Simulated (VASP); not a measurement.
Input:

```yaml
crystal:
  lattice:
    - [4.49078, 0.00000, 0.00000]
    - [0.00000, 4.49078, 0.00000]
    - [0.00000, 0.00000, 4.49078]
  atoms:
    - { symbol: Cs, position: [0.00000, 0.00000, 0.00000] }
    - { symbol: Cd, position: [0.50000, 0.50000, 0.50000] }
    - { symbol: F, position: [0.00000, 0.50000, 0.50000] }
    - { symbol: F, position: [0.50000, 0.00000, 0.50000] }
    - { symbol: F, position: [0.50000, 0.50000, 0.00000] }
```

Calculation: r2SCAN meta-GGA, VASP's PBE PAW potentials (set 64) (plane waves; VASP). Run with 520 eV cut-off, 6×6×6 Γ-centred mesh, tetrahedra with Blöchl corrections, potentials Cs_sv Cd F.

Unless said otherwise, spin-orbit coupling is left out, though it shifts the bands of the heavy elements here.

### Question
Give the energies of bands 11 to 24 at the high-symmetry points, in eV from the valence-band maximum.

### Answer

```
band      Γ      X      M      R
----  -----  -----  -----  -----
11    -4.66  -4.67  -5.20  -4.75
12    -4.66  -4.66  -4.82  -4.75
13    -2.69  -2.84  -2.80  -4.51
14    -2.69  -2.84  -2.64  -1.14
15    -2.69  -1.91  -1.74  -1.14
16    -1.52  -1.66  -1.46  -1.14
17    -1.52  -1.52  -1.46  -1.09
18    -1.52  -1.52  -1.32  -1.09
19    -1.17  -1.50  -1.32  -1.09
20    -1.17  -1.21  -1.15   0.00
21    -1.17  -1.21   0.00   0.00
22     4.08   6.46   7.15   7.90
23     8.08   8.25   9.63   7.90
24     8.08   8.91  10.53   7.90
```

The gap is indirect, 4.08 eV, from the valence maximum at R to the conduction minimum at Γ.

The structure comes from a computed database's CsCdF3 entry (Pm-3m); how it stands against other phases isn't given here. It was relaxed first.
